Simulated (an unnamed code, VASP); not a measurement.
# RbNbF3: VASP beside the unnamed code

Aim: how closely do two programs agree when they are given the same cell, functional and k mesh? The cell is generated by rule, not measured, and may not be a known phase. The cell is taken from a series of runs on this material, whose earlier steps may have relaxed, scaled, displaced or heated it; both programs get it as it stands.

Program: the unnamed code. Level of theory: plane waves, with VASP 6.6.1 beside it; LDA. Results are calculated unless marked as measured.

The structure was built from a prototype and need not be the compound's stable phase.

**1. Set-up**

The structure is cubic, space group Pm-3m (No. 221). The conventional cell has a = 4.415 Å, b = 4.415 Å, c = 4.415 Å, α = 90.00°, β = 90.00°, γ = 90.00°. Nearest to Rb lie 12 F at 3.12 Å. Nb has 6 F at 2.21 Å nearest. Nearest to F lie 2 Nb at 2.21 Å and 4 Rb at 3.12 Å. Farther neighbours and most contacts between anions are not listed.

Coordinates:

```cif
data_structure
_symmetry_space_group_name_H-M 'P 1'
_symmetry_Int_Tables_number 1
_cell_length_a 4.4154
_cell_length_b 4.4154
_cell_length_c 4.4154
_cell_angle_alpha 90.000
_cell_angle_beta 90.000
_cell_angle_gamma 90.000
_cell_volume 86.08
loop_
_atom_site_label
_atom_site_type_symbol
_atom_site_fract_x
_atom_site_fract_y
_atom_site_fract_z
_atom_site_occupancy
Rb1 Rb 0.00000 0.00000 0.00000 1
Nb2 Nb 0.50000 0.50000 0.50000 1
F3 F 0.50000 0.50000 0.00000 1
F4 F 0.50000 0.00000 0.50000 1
F5 F 0.00000 0.50000 0.50000 1
```

**2. The unnamed code: relaxation of cell and atoms, LDA**

The unnamed code runs on its default PAW (the set named soft_2) files.

The relaxed volume is the usual yardstick between codes: in a stiff, nearly cubic crystal its relative difference is about their pressure difference at one cell divided by the bulk modulus.

File input.yaml:

```yaml
crystal:
  lattice:
    - [4.4154, 0.0, 0.0]
    - [0.0, 4.4154, 0.0]
    - [0.0, 0.0, 4.4154]
  atoms:
    - { symbol: Rb, position: [0.0, 0.0, 0.0] }
    - { symbol: Nb, position: [0.5, 0.5, 0.5] }
    - { symbol: F, position: [0.5, 0.5, 0.0] }
    - { symbol: F, position: [0.5, 0.0, 0.5] }
    - { symbol: F, position: [0.0, 0.5, 0.5] }
kpoints:
  mp_grid: { grid: [6, 6, 6] }
hamiltonian:
  xc: lda
scf:
  occupations: { method: fermi_dirac, width: 0.02 }
relax:
  f_tol: 0.01
  max_steps: 80
  cell: {}
```

On the command line:

```
$ dft run input.yaml --threads 4 --pin off --max-ram 9216MiB --backend cpu --events-out ev --progress --plain --runs-dir out
```

Numbers of over 12 decimals in the logs are rounded to 6 here.

What it wrote:

```text
Engine: dft, aarch64-unknown-linux-gnu
Pseudopotentials: kind: paw
Pseudopotential: Rb, paw, valence charge 9, recommended cutoff 420 eV (normal), Rb.paw
Pseudopotential: Nb, paw, valence charge 13, recommended cutoff 420 eV (normal), Nb.paw
Pseudopotential: F, paw, valence charge 7, recommended cutoff 420 eV (normal), F.paw
Functional definition: SPW92
  exchange = slater_x
  correlation = pw_c
Crystal: 5 atoms, lattice volume = 86.082 Å³
Basis set: ecut = 420 eV, 1743 PW (Γ)
Bands: 27, of which v1, the nominal top of the filled ones, is band 22 counted from 1 (21 counted from 0)
Symmetry: 48 space group operations
Space group: Pm-3m (ITA 221), of the structure as read, at distance tolerance 4.4e-5 Å
k-points: 20 of 216
Non-local potential: Rb, projectors of the file, l = 0: 3, l = 1: 2, l = 2: 2
Non-local potential: Nb, projectors of the file, l = 0: 3, l = 1: 2, l = 2: 2, l = 3: 1
Non-local potential: F, projectors of the file, l = 0: 2, l = 1: 2, l = 2: 1
PAW form: soft (Blöchl's): semilocal exchange-correlation on the pseudo side does not see the compensation charge
PAW frozen core: Rb, regenerated for the run's functional, and the local potential with it (the file was generated under x = pbe(κ = 0.804, μ = 0.219515), c = pbe(β = 0.066725))
PAW frozen core: Nb, regenerated for the run's functional, and the local potential with it (the file was generated under x = pbe(κ = 0.804, μ = 0.219515), c = pbe(β = 0.066725))
PAW frozen core: F, regenerated for the run's functional, and the local potential with it (the file was generated under x = pbe(κ = 0.804, μ = 0.219515), c = pbe(β = 0.066725))
PAW one-centre angular grid: Rb, 110 points (default); XC on 64 Gauss nodes
PAW one-centre angular grid: Nb, 590 points (default); XC on 64 Gauss nodes
PAW one-centre angular grid: F, 110 points (default); XC on 64 Gauss nodes
Initial density: superposition of atomic densities (neutral atoms: chi_scale 0, normalization atom), corrected by the library's trained network
Initial wavefunctions: pseudopotential atomic-orbital guess
Functional: x = slater, c = lda
SCF iter   1: F=—  HF=-9996.662382 eV  |F-HF|=—  |Δ(HF+E_count)|=         —  Δρ=1.86e-2  dr2=2.18e-1  ethr=1.77e-3  ⟨swp⟩=6.2  Hψ=2614  notcnv=0
preconditioner: auto → LDOS  [metal: Δε(μ)=0.017 eV  Ē_g=9.937 eV  σ=0.020 eV  W_gap=0.21  n_scr=18 (ndim 8)  ℏωp=20.8 eV  f_vac=0.058  D(μ)=16.66/eV (n_scr^D=304)  β→1.0]
SCF iter   2: F=—  HF=-9996.620121 eV  |F-HF|=—  |Δ(HF+E_count)|=   4.23e-2  Δρ=7.75e-3  dr2=4.90e-2  ethr=5.06e-4  ⟨swp⟩=2.3  Hψ=1007  notcnv=0  defer=5
SCF iter   3: F=—  HF=-9996.616386 eV  |F-HF|=—  |Δ(HF+E_count)|=   3.73e-3  Δρ=6.56e-3  dr2=3.57e-2  ethr=1.14e-4  ⟨swp⟩=2.1  Hψ=634  notcnv=0  defer=5
SCF iter   4: F=—  HF=-9996.610789 eV  |F-HF|=—  |Δ(HF+E_count)|=   5.60e-3  Δρ=2.78e-3  dr2=1.19e-2  ethr=8.30e-5  ⟨swp⟩=2.1  Hψ=840  notcnv=0  defer=5
SCF iter   5: F=—  HF=-9996.608357 eV  |F-HF|=—  |Δ(HF+E_count)|=   2.43e-3  Δρ=1.79e-3  dr2=4.88e-3  ethr=2.77e-5  ⟨swp⟩=2.0  Hψ=680  notcnv=0  defer=5
SCF iter   6: F=—  HF=-9996.606911 eV  |F-HF|=—  |Δ(HF+E_count)|=   1.45e-3  Δρ=9.78e-4  dr2=1.04e-3  ethr=1.14e-5  ⟨swp⟩=2.3  Hψ=901  notcnv=0  defer=5
SCF iter   7: F=—  HF=-9996.606747 eV  |F-HF|=—  |Δ(HF+E_count)|=   1.64e-4  Δρ=1.78e-4  dr2=2.81e-5  ethr=2.41e-6  ⟨swp⟩=2.4  Hψ=979  notcnv=0  defer=5
SCF iter   8: F=—  HF=-9996.606745 eV  |F-HF|=—  |Δ(HF+E_count)|=   1.80e-6  Δρ=3.63e-5  dr2=7.14e-7  ethr=6.53e-8  ⟨swp⟩=2.0  Hψ=967  notcnv=0  defer=5
SCF iter   9: F=-9996.606745 eV  HF=-9996.606745 eV  |F-HF|=6.30e-9  |Δ(HF+E_count)|=   9.37e-8  Δρ=3.76e-6  dr2=5.40e-9  ethr=2.33e-10  ⟨swp⟩=3.1  Hψ=2218  notcnv=0
SCF 1 converged in 9 iterations: F = -9996.606745 eV  dr2 = 5.40e-9
  greatest PAW one-centre occupation: 0.996 electrons in one spin orbital (limit 2), on the Nb atom at site 1 (counted from 0), in its partial waves of l = 0
relax step   1: F+E_penalty+E_count = -9996.60674500 eV  Δ(F+E_penalty+E_count) = +0.000e0 eV  max|allowed force component| = 2.516e-29 eV/Å  Δτ_max = 0.0000 Å  P = -9.254 GPa  Ω = 86.082 Å³  (9 SCF iters, dr2 threshold 1.00e-7 eV, accepted)
[...]
relax step   4: F+E_penalty+E_count = -9996.97987020 eV  Δ(F+E_penalty+E_count) = -4.912e-4 eV  max|allowed force component| = 3.192e-29 eV/Å  Δτ_max = 0.0000 Å  P = -0.002 GPa  Ω = 75.788 Å³  energy of the carried Pulay correction = +4.134e-2 eV  (6 SCF iters, dr2 threshold 4.35e-8 eV, accepted)
[...]
relax step   5: F+E_penalty+E_count = -9996.95972789 eV  Δ(F+E_penalty+E_count) = +2.014e-2 eV  max|allowed force component| = 1.357e-29 eV/Å  Δτ_max = 0.0000 Å  P = -0.588 GPa  Ω = 75.788 Å³  stress off target by 5.88e-1 GPa  SCF on the basis re-selected at this cell (its energy is not comparable with the rows above)  (9 SCF iters)
[...]
relax step   6: F+E_penalty+E_count = -9996.96249028 eV  Δ(F+E_penalty+E_count) = -2.762e-3 eV  max|allowed force component| = 1.938e-29 eV/Å  Δτ_max = 0.0000 Å  P = +0.027 GPa  Ω = 75.316 Å³  energy of the carried Pulay correction = +1.936e-3 eV  (6 SCF iters, dr2 threshold 5.00e-7 eV, accepted)
[...]
relax step   7: F+E_penalty+E_count = -9996.96059547 eV  Δ(F+E_penalty+E_count) = +1.895e-3 eV  max|allowed force component| = 8.336e-30 eV/Å  Δτ_max = 0.0000 Å  P = -0.004 GPa  Ω = 75.316 Å³  stress off target by 3.81e-3 GPa  SCF on the basis re-selected at this cell (its energy is not comparable with the rows above)  (8 SCF iters)
basis re-selected at this cell: Δ(F+E_penalty+E_count) = +1.895e-3 eV, ΔP = -0.031 GPa vs the last step (what re-selecting the basis moved, of the pressure what is left beyond the Pulay correction that the steps carried, after the strain that the cell walked since its last selection, with what the two solves' SCF thresholds leave and, on support functions, any second-order correction that the steps lacked; it is no m [...]
SCF converged after 8 iterations
Free energy (F): -9996.960595 eV
Harris-Foulkes:  -9996.960595 eV  (|F-HF|=5.46e-12)
Internal energy: -9996.943123 eV  (E = F + TS)
E sigma→0 (E₀):  -9996.951859 eV
Entropy (-TS):   -0.017472 eV (-3.494 meV/atom)
Fermi energy:    11.466546 eV
--- Per-component energies (eV) ---
  E_band       = -273.904305
  E_kinetic    = 1207.248914
  E_local      = -3293.816758  (includes V_loc(G=0)·N_el)
  E_nonlocal   = 532.944534
  E_hartree    = 1141.644450
  E_xc         = -536.756774
  E_vxc        = -651.063045  (∫ρ·V_xc dr)
  E_paw        = -6052.265252  (= ΣΔE_a)
  E_vpaw       = -352.512930  (= ΣTr[D̂ρ^β])
  E_aug_tail   = 0.006028  (compensation charges beyond the density's cutoff)
  E_ewald      = -2996.984975
  E_core_change = 1.036709  (= ΣΔE_core)
  E_smearing   = -0.017472  (= −TS)
  E_closure    = 0.000000  (closes the sum)
  Σ components = -9996.960595   (vs F -9996.960595, Δ=0.00e0)
--- Forces (eV/Å), atoms counted from 1 ---
  atom   1  Rb     0.00000000     0.00000000    -0.00000000
  atom   2  Nb     0.00000000     0.00000000     0.00000000
  atom   3  F      0.00000000    -0.00000000     0.00000000
  atom   4  F      0.00000000    -0.00000000     0.00000000
  atom   5  F      0.00000000     0.00000000     0.00000000
  max |Σ_I F_I| component: 2.14e-29 eV/Å
--- Stress (GPa, compression-positive) ---
       -0.003808      -0.000000       0.000000
       -0.000000      -0.003808       0.000000
        0.000000       0.000000      -0.003808
  P = ⅓ Tr σ = -0.0038 GPa (-0.038 kbar)
--- Relaxed structure (5 steps of the walk, 5 accepted, 2 SCFs on fresh bases) ---
  F+E_penalty+E_count = -9996.96059547 eV   max|allowed force component| = 8.336e-30 eV/Å   (the final SCF, on the basis selected at the relaxed cell)
  cell:  # Å, volume = 75.3164 Å³
    - [4.223085, 0, 0]
    - [0, 4.223085, 0]
    - [0, 0, 4.223085]
  atoms:
    - { symbol: Rb, position: [0, 0, 0] }
    - { symbol: Nb, position: [0.5, 0.5, 0.5] }
    - { symbol: F, position: [0.5, 0.5, 0] }
    - { symbol: F, position: [0.5, 0, 0.5] }
    - { symbol: F, position: [0, 0.5, 0.5] }
```

Run time: 4.5 s. Hardware: 4 threads of Arm Neoverse V2, shared host; peak memory 0.39 GiB.

Reading the cycles: dr2 is the Hartree energy of the density residual (eV), the measure of convergence; HF is the Harris–Foulkes estimate of the energy, which meets the free energy F at convergence.

(Continued in part 2 of 2.)

[Lines on the potential files, build, host, timing and source positions are cut from VASP's logs without a mark.]

[Logs are printed without paths, hosts, clocks, repeated set-up lines and the standing remarks that a program may print on its own settings, such as how far it seeks lower states.]

[Hosts, paths, dates, database ids (printed as entryN), source tags and the programs' standing remarks are cut or masked in the printed files.]

[VASP runs that did not converge can be left out without a line of their own.]
